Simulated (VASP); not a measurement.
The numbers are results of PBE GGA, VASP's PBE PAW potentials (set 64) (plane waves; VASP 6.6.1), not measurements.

VASP input:

**INCAR**
```
ALGO = Normal   # blocked Davidson
LREAL = F   # projection in real space or not
ISIF = 2
LCHARG = F
ENCUT = 300   # plane-wave cut-off (eV)
LASPH = T   # aspherical one-centre terms
LWAVE = F
GGA = PE   # PBE
NELM = 100
SIGMA = 0.272
IBRION = 8   # DFPT with symmetry
SYSTEM = Sr2Ga
PREC = Accurate
LEPSILON = F
ISMEAR = 0   # Gaussian
NSW = 1   # most ionic steps
LMAXMIX = 4
EDIFF = 1E-8   # SCF stop (eV)
```

KPOINTS:
```
K-points
0
Gamma
 3 3 3
0 0 0
```

File POSCAR:
```
Sr2Ga
1
    0.0000000000     5.3147540000     5.3147540000
    5.3147540000     0.0000000000     5.3147540000
    5.3147540000     5.3147540000     0.0000000000
Sr Ga
4 2
Direct
  0.1250000000   0.1250000000   0.1250000000
  0.6250000000   0.1250000000   0.1250000000
  0.1250000000   0.6250000000   0.1250000000
  0.1250000000   0.1250000000   0.6250000000
  0.7500000000   0.7500000000   0.7500000000
  0.5000000000   0.5000000000   0.5000000000
```

POTCAR, in this order: Sr_sv Ga_d (PBE.64 set). Program: vasp_std.

At this cut-off the stress carries a Pulay error, which pulls relaxed volumes low.

Task: What does the run give for the energy per atom (σ→0), pressure, band gap (on the k-mesh)?

Result: 
- energy per atom (σ→0): -1.537 eV/atom
- band gap (on the k-mesh): none (metal, semimetal or under 0.01 eV)
- pressure: -1.05 GPa

OSZICAR:
```
...
RMM:  13    -0.165825394117E+00    0.20485E-06   -0.66613E-07  1752   0.108E-03    0.409E-04
RMM:  14    -0.165824637400E+00    0.75672E-06   -0.48416E-07  1755   0.753E-04    0.326E-04
RMM:  15    -0.165824683146E+00   -0.45746E-07   -0.31777E-07  1780   0.552E-04    0.252E-04
RMM:  16    -0.165825260386E+00   -0.57724E-06   -0.15844E-07  1471   0.459E-04    0.161E-04
RMM:  17    -0.165825629668E+00   -0.36928E-06   -0.10356E-07  1675   0.352E-04    0.168E-04
RMM:  18    -0.165825674796E+00   -0.45128E-07   -0.60225E-08  1810   0.261E-04    0.171E-04
RMM:  19    -0.165825724925E+00   -0.50129E-07   -0.38083E-08  1807   0.204E-04    0.158E-04
 Linear response finished
```

The structure was generated: Sr2Ga was put into an ordered model structure (Fd-3m), which need not be its known phase. The cell was not relaxed at this level. The forces vanish by symmetry, but the run finds imaginary modes at Γ (up to 67i cm⁻¹), so the structure is a saddle point at these settings, not a minimum. The k-mesh is coarse (spacing up to 0.34 per Å, 2π included), so the numbers may not be converged in it. The run is one of a series of settings (EDIFF = 1E-8, IBRION = 8, LEPSILON = .FALSE., NSW = 1 against the base run), some of them coarse on purpose.
